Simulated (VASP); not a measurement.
OSZICAR of a VASP run on HgS (zinc blende):

### OSZICAR
```
       N       E                     dE             d eps       ncg     rms          rms(c)
DAV:   1     0.111034182112E+03    0.11103E+03   -0.84286E+03  1222   0.117E+03
DAV:   2     0.211621960593E+00   -0.11082E+03   -0.10475E+03  1407   0.277E+02
DAV:   3    -0.495585314695E+01   -0.51675E+01   -0.51083E+01  1457   0.611E+01
DAV:   4    -0.499888160918E+01   -0.43028E-01   -0.43018E-01  1372   0.579E+00
DAV:   5    -0.499952957234E+01   -0.64796E-03   -0.64796E-03  1472   0.710E-01    0.863E+00
DAV:   6    -0.455520804630E+01    0.44432E+00   -0.95208E-01  1823   0.149E+01    0.679E+00
DAV:   7    -0.455117241694E+01    0.40356E-02   -0.16495E-01  1237   0.333E+00    0.335E+00
DAV:   8    -0.454938820891E+01    0.17842E-02   -0.17384E-02  1352   0.190E+00    0.252E-01
DAV:   9    -0.454898902314E+01    0.39919E-03   -0.27530E-03  1392   0.850E-01    0.773E-02
DAV:  10    -0.454904340040E+01   -0.54377E-04   -0.26699E-04  1302   0.182E-01    0.752E-02
DAV:  11    -0.454905094719E+01   -0.75468E-05   -0.18667E-05  1422   0.362E-02    0.720E-02
DAV:  12    -0.454906902836E+01   -0.18081E-04   -0.21556E-05  1262   0.372E-02    0.245E-02
DAV:  13    -0.454907152086E+01   -0.24925E-05   -0.78832E-06  1272   0.262E-02    0.138E-02
DAV:  14    -0.454907146175E+01    0.59104E-07   -0.25173E-07  1398   0.615E-03
   1 F= -.45490715E+01 E0= -.45491332E+01  d E =0.185149E-03
```

Which electronic solver shows in the log?

It is blocked Davidson (ALGO = Normal, or the opening steps of other solvers). The INCAR had ALGO = Normal.

Can the final energy be trusted as converged?

Self-consistency was reached. It stopped with EDIFF = 1E-7, NELM = 100 (PBE GGA, plane waves, VASP's PBE PAW potentials (set 64)).

The compound is HgS in the zinc blende structure, metacinnabar; cinnabar is the stable form. This cell was strained or had an atom moved on purpose.
